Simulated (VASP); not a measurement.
# BaS in VASP: how settings move the PBE single point

Aim: see what changed inputs do to the PBE single point of BaS (zincblende), under -5.0 % biaxial strain in x and y, free along z. This is a trial cell built on a prototype, not taken from a measured structure, and it needn't be the compound's ground state.

Code: VASP 6.6.1. PAW datasets, plane waves. No spin polarisation. The prototype was imposed, so other structures may be more stable.

## 1. The cell

The cell comes from an earlier relaxation with r2SCAN in another program, then strained, with the atoms relaxed again.

The symmetry is I-4m2 (No. 119, tetragonal); a = 4.731 Å, c = 7.579 Å in the conventional setting, 42.40 Å³ an atom. Around Ba lie 4 S at 3.03 Å; around S lie 4 Ba at 3.03 Å.

As a file:

```
CELL_PARAMETERS angstrom
0.00000 3.34520 3.78942
3.34520 0.00000 3.78942
3.34520 3.34520 0.00000
ATOMIC_POSITIONS crystal
Ba 0.00000 0.00000 0.00000
S 0.25000 0.25000 0.25000
```

## 2. The reference run

File INCAR:

```
ENCUT = 520.000000
SIGMA = 0.020000
EDIFF = 1.00e-07
GGA = PE
PREC = Accurate
IBRION = -1
ISIF = 2
ISMEAR = -1
NBANDS = 15
NELM = 120
NSW = 0
LASPH = .TRUE.
LCHARG = .FALSE.
LWAVE = .FALSE.
LREAL = .FALSE.
```

File KPOINTS:

```
KPOINTS created by Atomic Simulation Environment
0
Gamma
6 6 6
0 0 0
```

File POSCAR:

```
Ba S
 1.0000000000000000
     0.0000000000000000    3.3452008881999999    3.7894180099999999
     3.3452008881999999    0.0000000000000000    3.7894180099999999
     3.3452008881999999    3.3452008881999999    0.0000000000000000
 Ba  S
   1   1
Cartesian
  0.0000000000000000  0.0000000000000000  0.0000000000000000
  1.6726004441000000  1.6726004441000000  1.8947090049999999
```

A file KPOINTS_OPT adds named points for the levels; it doesn't enter the self-consistent loop.

Potentials: the recommended PBE PAW datasets, 16 valence electrons.

Run with:

```sh
> mpirun -np 1 vasp_std
```

The closing lines of the self-consistent loop in OSZICAR:

```text
DAV:  14    -0.970890378840E+01    0.15889E-06   -0.59202E-07  1264   0.511E-03    0.439E-03
DAV:  15    -0.970890350876E+01    0.27964E-06   -0.41530E-07  1012   0.380E-03    0.432E-04
DAV:  16    -0.970890355943E+01   -0.50672E-07   -0.25100E-08  1031   0.106E-03
   1 F= -.97089036E+01 E0= -.97089036E+01  d E =-.245332E-11
```

It took 22 s on 1 MPI rank of Intel Xeon 6975P-C, shared host; peak memory 0.24 GiB.

Values of the reference: energy (σ→0) -9.7089 eV, pressure 0.92 GPa, gap on the mesh 2.70 eV.

## 3. Altered input 1

File INCAR:

```
ENCUT = 520.000000
EDIFF = 1.00e-07
GGA = PE
PREC = Accurate
IBRION = -1
ISIF = 2
NBANDS = 15
NELM = 120
NSW = 0
LASPH = .TRUE.
LCHARG = .FALSE.
LWAVE = .FALSE.
LREAL = .FALSE.
ISMEAR = 0
SIGMA = 0.005
```

KPOINTS is that of step 2.

POSCAR is that of step 2.

Run with:

```sh
> mpirun -np 1 vasp_std
```

Standard output, without the iteration lines:

```text
POSCAR found type information on POSCAR BaS
 POSCAR found :  2 types and       2 ions
 LDA part: xc-table for (Slater+PW92), standard interpolation
 POSCAR, INCAR and KPOINTS ok, starting setup
 FFT: planning ... GRIDC
 FFT: planning ... GRID_SOFT
 FFT: planning ... GRID
 WAVECAR not read
 entering main loop
```

OSZICAR:

```text
N       E                     dE             d eps       ncg     rms          rms(c)
DAV:   1     0.885000813276E+02    0.88500E+02   -0.63938E+03   900   0.892E+02
DAV:   2    -0.412319259228E+01   -0.92623E+02   -0.84075E+02  1219   0.162E+02
DAV:   3    -0.105150007780E+02   -0.63918E+01   -0.63463E+01  1245   0.462E+01
DAV:   4    -0.106767193746E+02   -0.16172E+00   -0.16169E+00  1276   0.737E+00
DAV:   5    -0.106794337802E+02   -0.27144E-02   -0.27143E-02  1328   0.797E-01    0.519E+00
DAV:   6    -0.971950255237E+01    0.95993E+00   -0.13224E+00  1040   0.623E+00    0.354E+00
DAV:   7    -0.968245512052E+01    0.37047E-01   -0.38570E-01  1139   0.302E+00    0.253E+00
DAV:   8    -0.969449681121E+01   -0.12042E-01   -0.38101E-02  1082   0.123E+00    0.743E-01
DAV:   9    -0.970462517307E+01   -0.10128E-01   -0.15820E-02   942   0.839E-01    0.360E-01
DAV:  10    -0.970777538880E+01   -0.31502E-02   -0.13931E-03  1061   0.216E-01    0.110E-01
DAV:  11    -0.970885546505E+01   -0.10801E-02   -0.16242E-03   921   0.205E-01    0.316E-02
DAV:  12    -0.970888935345E+01   -0.33888E-04   -0.11019E-04  1288   0.502E-02    0.384E-02
DAV:  13    -0.970890394730E+01   -0.14594E-04   -0.28304E-05   963   0.328E-02    0.107E-02
DAV:  14    -0.970890378836E+01    0.15894E-06   -0.59202E-07  1264   0.511E-03    0.439E-03
DAV:  15    -0.970890350876E+01    0.27960E-06   -0.41530E-07  1012   0.380E-03    0.432E-04
DAV:  16    -0.970890355936E+01   -0.50602E-07   -0.25100E-08  1031   0.106E-03
   1 F= -.97089036E+01 E0= -.97089036E+01  d E =-.703359-173
```

OUTCAR, selected sections:

```text
k-points           NKPTS =     30   k-points in BZ     NKDIM =     30   number of bands    NBANDS=     15

   NELECT =      16.0000    total number of electrons

   dimension x,y,z NGX =    40 NGY =   40 NGZ =   36
   dimension x,y,z NGXF=    80 NGYF=   80 NGZF=   72

  energy-cutoff  :      520.00
  volume of cell :       84.81
      direct lattice vectors                 reciprocal lattice vectors
     0.000000000  3.345200888  3.789418010    -0.149467855  0.149467855  0.131946383
     3.345200888  0.000000000  3.789418010     0.149467855 -0.149467855  0.131946383
     3.345200888  3.345200888  0.000000000     0.149467855  0.149467855 -0.131946383

 k-points in reciprocal lattice and weights: KPOINTS created by Atomic Simulation Env
   0.00000000  0.00000000  0.00000000       0.005
   0.16666667  0.00000000  0.00000000       0.037
   0.33333333  0.00000000  0.00000000       0.037
   0.50000000  0.00000000  0.00000000       0.019
   0.16666667  0.16666667  0.00000000       0.009
   0.33333333  0.16666667  0.00000000       0.037
   0.50000000  0.16666667  0.00000000       0.037
  -0.33333333  0.16666667  0.00000000       0.037
[... 22 more k-points ...]

 E-fermi :   0.1168

 k-point     1 :       0.0000    0.0000    0.0000
  band No.  band energies     occupation
      1     -26.1125      2.00000
      2     -11.2985      2.00000
      3     -11.2985      2.00000
      4     -11.2833      2.00000
      5      -9.9948      2.00000
      6      -0.7944      2.00000
      7      -0.7005      2.00000
      8      -0.7005      2.00000
      9       2.7184      0.00000
     10       4.5731      0.00000
     11       5.4687      0.00000
     12       6.2922      0.00000
     13       7.3093      0.00000
     14       7.3093      0.00000
     15       9.5215      0.00000

 k-point     2 :       0.1667    0.0000    0.0000
  band No.  band energies     occupation
      1     -26.1082      2.00000
      2     -11.5178      2.00000
      3     -11.3044      2.00000
      4     -11.3043      2.00000
      5      -9.7639      2.00000
      6      -0.8574      2.00000
      7      -0.6646      2.00000
      8      -0.6183      2.00000
      9       3.2978      0.00000
     10       4.5213      0.00000
     11       5.1605      0.00000
     12       6.4616      0.00000
     13       7.2168      0.00000
     14       7.5774      0.00000
     15       8.6435      0.00000

 k-point     3 :       0.3333    0.0000    0.0000
  band No.  band energies     occupation
      1     -26.0996      2.00000
      2     -11.8385      2.00000
      3     -11.3367      2.00000
      4     -11.3160      2.00000
      5      -9.4388      2.00000
      6      -0.8271      2.00000
      7      -0.5776      2.00000
      8      -0.4578      2.00000
      9       4.1520      0.00000
     10       4.8304      0.00000
     11       5.0232      0.00000
     12       5.9163      0.00000
     13       6.9978      0.00000
     14       7.2495      0.00000
     15       7.7144      0.00000

[... the tables of k-points 4 to 30 left out ...]

  Total        0.6313124      0.6313124      0.2054343      0.0000000      0.0000000     -0.0000000
  in kB       11.9263628     11.9263628      3.8809371      0.0000000      0.0000000     -0.0000000
  external PRESSURE =       9.2445542 kB  Pullay stress =       0.0000000 kB

 POSITION                                       TOTAL-FORCE (eV/Angst)
 -----------------------------------------------------------------------------------
      0.00000      0.00000      0.00000        -0.000000     -0.000000      0.000000
      1.67260      1.67260      1.89471         0.000000      0.000000     -0.000000
 -----------------------------------------------------------------------------------
    total drift:                                0.000000      0.000000      0.000000

  FREE ENERGIE OF THE ION-ELECTRON SYSTEM (eV)
  ---------------------------------------------------
  free  energy   TOTEN  =        -9.7089035594 eV

  energy  without entropy=       -9.7089035594  energy(sigma->0) =       -9.70890356
```

Run time: 19 s. Hardware: 1 MPI rank of Intel Xeon 6975P-C, shared host; peak memory 0.23 GiB.

Changed: ISMEAR = 0, SIGMA = 0.005. The run ends normally. Against the reference the energy moves by less than 0.1 meV/atom.

## 4. Altered input 2

Changes to INCAR since step 2:

```diff
@@ -9,3 +9,2 @@
 NBANDS = 15
-NELM = 120
 NSW = 0
@@ -15 +14,2 @@
 LREAL = .FALSE.
+NELM = 80
```

File KPOINTS:

```
KPOINTS created by Atomic Simulation Environment
0
Monkhorst-Pack
6 6 6
0 0 0
```

POSCAR is that of step 2.

Run with:

```sh
> mpirun -np 1 vasp_std
```

Standard output, without the iteration lines:

```text
POSCAR found type information on POSCAR BaS
 POSCAR found :  2 types and       2 ions
 LDA part: xc-table for (Slater+PW92), standard interpolation
 POSCAR, INCAR and KPOINTS ok, starting setup
 FFT: planning ... GRIDC
 FFT: planning ... GRID_SOFT
 FFT: planning ... GRID
 WAVECAR not read
 entering main loop
```

OSZICAR:

```text
N       E                     dE             d eps       ncg     rms          rms(c)
DAV:   1     0.906536671110E+02    0.90654E+02   -0.64419E+03  1890   0.894E+02
DAV:   2    -0.427655335850E+01   -0.94930E+02   -0.86405E+02  2650   0.165E+02
DAV:   3    -0.105350278734E+02   -0.62585E+01   -0.62120E+01  2619   0.460E+01
DAV:   4    -0.106766841667E+02   -0.14166E+00   -0.14162E+00  2616   0.696E+00
DAV:   5    -0.106794149711E+02   -0.27308E-02   -0.27308E-02  2815   0.757E-01    0.519E+00
DAV:   6    -0.971946211392E+01    0.95995E+00   -0.13274E+00  2198   0.623E+00    0.354E+00
DAV:   7    -0.968245588211E+01    0.37006E-01   -0.38693E-01  2416   0.302E+00    0.253E+00
DAV:   8    -0.969440764798E+01   -0.11952E-01   -0.37871E-02  2296   0.123E+00    0.751E-01
DAV:   9    -0.970462765841E+01   -0.10220E-01   -0.15890E-02  1911   0.842E-01    0.361E-01
DAV:  10    -0.970773127236E+01   -0.31036E-02   -0.13486E-03  2268   0.213E-01    0.112E-01
DAV:  11    -0.970885178328E+01   -0.11205E-02   -0.16660E-03  1904   0.208E-01    0.319E-02
DAV:  12    -0.970888384679E+01   -0.32064E-04   -0.10553E-04  2796   0.490E-02    0.379E-02
DAV:  13    -0.970889939621E+01   -0.15549E-04   -0.29358E-05  2002   0.333E-02    0.106E-02
DAV:  14    -0.970889922482E+01    0.17139E-06   -0.57152E-07  2730   0.498E-03    0.430E-03
DAV:  15    -0.970889894430E+01    0.28052E-06   -0.40357E-07  2100   0.378E-03    0.440E-04
DAV:  16    -0.970889899113E+01   -0.46832E-07   -0.27509E-08  2205   0.112E-03
   1 F= -.97088990E+01 E0= -.97088990E+01  d E =-.527417E-12
```

From OUTCAR:

```text
k-points           NKPTS =     63   k-points in BZ     NKDIM =     63   number of bands    NBANDS=     15

   NELECT =      16.0000    total number of electrons

   dimension x,y,z NGX =    40 NGY =   40 NGZ =   36
   dimension x,y,z NGXF=    80 NGYF=   80 NGZF=   72

  energy-cutoff  :      520.00
  volume of cell :       84.81
      direct lattice vectors                 reciprocal lattice vectors
     0.000000000  3.345200888  3.789418010    -0.149467855  0.149467855  0.131946383
     3.345200888  0.000000000  3.789418010     0.149467855 -0.149467855  0.131946383
     3.345200888  3.345200888  0.000000000     0.149467855  0.149467855 -0.131946383

 k-points in reciprocal lattice and weights: KPOINTS created by Atomic Simulation Env
   0.08333333  0.08333333  0.08333333       0.009
   0.25000000  0.08333333  0.08333333       0.019
   0.41666667  0.08333333  0.08333333       0.019
  -0.41666667  0.08333333  0.08333333       0.019
  -0.25000000  0.08333333  0.08333333       0.019
  -0.08333333  0.08333333  0.08333333       0.019
   0.25000000  0.25000000  0.08333333       0.009
   0.41666667  0.25000000  0.08333333       0.019
[... 55 more k-points ...]

 E-fermi :   0.4935

 k-point     1 :       0.0833    0.0833    0.0833
  band No.  band energies     occupation
      1     -26.1113      2.00000
      2     -11.3618      2.00000
      3     -11.3001      2.00000
      4     -11.2919      2.00000
      5      -9.9252      2.00000
      6      -0.8116      2.00000
      7      -0.6978      2.00000
      8      -0.6784      2.00000
      9       2.8811      0.00000
     10       4.5433      0.00000
     11       5.3613      0.00000
     12       6.3833      0.00000
     13       7.2466      0.00000
     14       7.4307      0.00000
     15       9.3386      0.00000

 k-point     2 :       0.2500    0.0833    0.0833
  band No.  band energies     occupation
      1     -26.1062      2.00000
      2     -11.5999      2.00000
      3     -11.3306      2.00000
      4     -11.3049      2.00000
      5      -9.6579      2.00000
      6      -0.8519      2.00000
      7      -0.6860      2.00000
      8      -0.5393      2.00000
      9       3.5488      0.00000
     10       4.3791      0.00000
     11       5.1295      0.00000
     12       6.4122      0.00000
     13       7.3528      0.00000
     14       7.4962      0.00000
     15       8.5166      0.00000

 k-point     3 :       0.4167    0.0833    0.0833
  band No.  band energies     occupation
      1     -26.0979      2.00000
      2     -11.8804      2.00000
      3     -11.3567      2.00000
      4     -11.3263      2.00000
      5      -9.3711      2.00000
      6      -0.7652      2.00000
      7      -0.5954      2.00000
      8      -0.4156      2.00000
      9       4.1864      0.00000
     10       4.6962      0.00000
     11       5.0541      0.00000
     12       5.8901      0.00000
     13       6.8459      0.00000
     14       7.3901      0.00000
     15       7.9420      0.00000

[... the tables of k-points 4 to 63 left out ...]

  Total        0.6313016      0.6313016      0.2054828      0.0000000      0.0000000      0.0000000
  in kB       11.9261576     11.9261576      3.8818531      0.0000000      0.0000000      0.0000000
  external PRESSURE =       9.2447227 kB  Pullay stress =       0.0000000 kB

 POSITION                                       TOTAL-FORCE (eV/Angst)
 -----------------------------------------------------------------------------------
      0.00000      0.00000      0.00000        -0.000000     -0.000000      0.000000
      1.67260      1.67260      1.89471         0.000000      0.000000     -0.000000
 -----------------------------------------------------------------------------------
    total drift:                                0.000000      0.000000      0.000000

  FREE ENERGIE OF THE ION-ELECTRON SYSTEM (eV)
  ---------------------------------------------------
  free  energy   TOTEN  =        -9.7088989911 eV

  energy  without entropy=       -9.7088989911  energy(sigma->0) =       -9.70889899
```

Run time: 37 s. Hardware: 1 MPI rank of Intel Xeon 6975P-C, shared host; peak memory 0.26 GiB.

Changed: NELM = 80, shifted mesh. The run ends normally. Against the reference the energy moves by less than 0.1 meV/atom; the gap on the mesh goes from 2.70 to 2.89 eV.

## 5. Altered input 3

File INCAR:

```
SIGMA = 0.020000
EDIFF = 1.00e-07
GGA = PE
PREC = Accurate
IBRION = -1
ISIF = 2
ISMEAR = -1
NSW = 0
LCHARG = .FALSE.
LWAVE = .FALSE.
LREAL = .FALSE.
LASPH = .FALSE.
ENCUT = 600
NBANDS = 32
NELM = 81
```

KPOINTS is that of step 2.

POSCAR is that of step 2.

Run with:

```sh
> mpirun -np 1 vasp_std
```

Standard output, without the iteration lines:

```text
POSCAR found type information on POSCAR BaS
 POSCAR found :  2 types and       2 ions
 LDA part: xc-table for (Slater+PW92), standard interpolation
 POSCAR, INCAR and KPOINTS ok, starting setup
 FFT: planning ... GRIDC
 FFT: planning ... GRID_SOFT
 FFT: planning ... GRID
 WAVECAR not read
 entering main loop
```

OSZICAR:

```text
N       E                     dE             d eps       ncg     rms          rms(c)
DAV:   1     0.841470948281E+02    0.84147E+02   -0.63787E+03  1920   0.474E+02
DAV:   2    -0.509683946658E+01   -0.89244E+02   -0.80815E+02  2424   0.109E+02
DAV:   3    -0.105989722399E+02   -0.55021E+01   -0.54293E+01  2544   0.235E+01
DAV:   4    -0.106782064169E+02   -0.79234E-01   -0.79178E-01  2320   0.275E+00
DAV:   5    -0.106797553587E+02   -0.15489E-02   -0.15489E-02  2424   0.340E-01    0.519E+00
DAV:   6    -0.972414507147E+01    0.95561E+00   -0.30776E-01  2264   0.292E+00    0.381E+00
DAV:   7    -0.968224649837E+01    0.41899E-01   -0.19554E-01  2512   0.143E+00    0.217E+00
DAV:   8    -0.970238531852E+01   -0.20139E-01   -0.24409E-02  2232   0.710E-01    0.285E-01
DAV:   9    -0.970496331995E+01   -0.25780E-02   -0.46666E-03  2392   0.328E-01    0.344E-01
DAV:  10    -0.970664126511E+01   -0.16779E-02   -0.87226E-04  2280   0.913E-02    0.121E-01
DAV:  11    -0.970866848263E+01   -0.20272E-02   -0.13981E-03  2184   0.126E-01    0.261E-02
DAV:  12    -0.970871303369E+01   -0.44551E-04   -0.39390E-05  2504   0.259E-02    0.867E-03
DAV:  13    -0.970872258759E+01   -0.95539E-05   -0.76917E-06  2224   0.125E-02    0.843E-03
DAV:  14    -0.970872448858E+01   -0.19010E-05   -0.21470E-06  2360   0.584E-03    0.141E-03
DAV:  15    -0.970872436116E+01    0.12743E-06   -0.15066E-07  2400   0.165E-03    0.124E-03
DAV:  16    -0.970872437573E+01   -0.14576E-07   -0.11192E-08  2112   0.381E-04
   1 F= -.97087244E+01 E0= -.97087244E+01  d E =-.616760E-12
```

OUTCAR, selected sections:

```text
k-points           NKPTS =     30   k-points in BZ     NKDIM =     30   number of bands    NBANDS=     32

   NELECT =      16.0000    total number of electrons

   dimension x,y,z NGX =    40 NGY =   40 NGZ =   40
   dimension x,y,z NGXF=    80 NGYF=   80 NGZF=   80

  energy-cutoff  :      600.00
  volume of cell :       84.81
      direct lattice vectors                 reciprocal lattice vectors
     0.000000000  3.345200888  3.789418010    -0.149467855  0.149467855  0.131946383
     3.345200888  0.000000000  3.789418010     0.149467855 -0.149467855  0.131946383
     3.345200888  3.345200888  0.000000000     0.149467855  0.149467855 -0.131946383

 k-points in reciprocal lattice and weights: KPOINTS created by Atomic Simulation Env
   0.00000000  0.00000000  0.00000000       0.005
   0.16666667  0.00000000  0.00000000       0.037
   0.33333333  0.00000000  0.00000000       0.037
   0.50000000  0.00000000  0.00000000       0.019
   0.16666667  0.16666667  0.00000000       0.009
   0.33333333  0.16666667  0.00000000       0.037
   0.50000000  0.16666667  0.00000000       0.037
  -0.33333333  0.16666667  0.00000000       0.037
[... 22 more k-points ...]

 E-fermi :   0.5097

 k-point     1 :       0.0000    0.0000    0.0000
  band No.  band energies     occupation
      1     -26.1124      2.00000
      2     -11.2995      2.00000
      3     -11.2995      2.00000
      4     -11.2842      2.00000
      5      -9.9942      2.00000
      6      -0.7940      2.00000
      7      -0.7000      2.00000
      8      -0.7000      2.00000
      9       2.7186      0.00000
     10       4.5726      0.00000
     11       5.4681      0.00000
     12       6.2918      0.00000
     13       7.3095      0.00000
     14       7.3095      0.00000
     15       9.5209      0.00000
     16      10.2760      0.00000
     17      10.2760      0.00000
     18      11.1569      0.00000
     19      13.7374      0.00000
     20      13.7374      0.00000
     21      14.1902      0.00000
     22      14.2181      0.00000
     23      14.4149      0.00000
     24      16.6225      0.00000
     25      18.5911      0.00000
     26      19.3563      0.00000
     27      19.9915      0.00000
     28      19.9915      0.00000
     29      20.6112      0.00000
     30      20.6112      0.00000
     31      20.8066      0.00000
     32      20.8066      0.00000

[... the tables of k-points 2 to 30 left out ...]

  Total        0.6377030      0.6377030      0.2124368      0.0000000      0.0000000     -0.0000000
  in kB       12.0470898     12.0470898      4.0132245      0.0000000      0.0000000     -0.0000000
  external PRESSURE =       9.3691347 kB  Pullay stress =       0.0000000 kB

 POSITION                                       TOTAL-FORCE (eV/Angst)
 -----------------------------------------------------------------------------------
      0.00000      0.00000      0.00000         0.000000      0.000000      0.000000
      1.67260      1.67260      1.89471        -0.000000     -0.000000     -0.000000
 -----------------------------------------------------------------------------------
    total drift:                                0.000000      0.000000      0.000000

  FREE ENERGIE OF THE ION-ELECTRON SYSTEM (eV)
  ---------------------------------------------------
  free  energy   TOTEN  =        -9.7087243757 eV

  energy  without entropy=       -9.7087243757  energy(sigma->0) =       -9.70872438
```

It took 44 s on 1 MPI rank of Intel Xeon 6975P-C, shared host; peak memory 0.25 GiB.

Changed: LASPH = .FALSE., ENCUT = 600, NBANDS = 32, NELM = 81. VASP runs to the end. Against the reference the energy moves by +0.1 meV/atom.

(Part 1 of 2 ends here.)
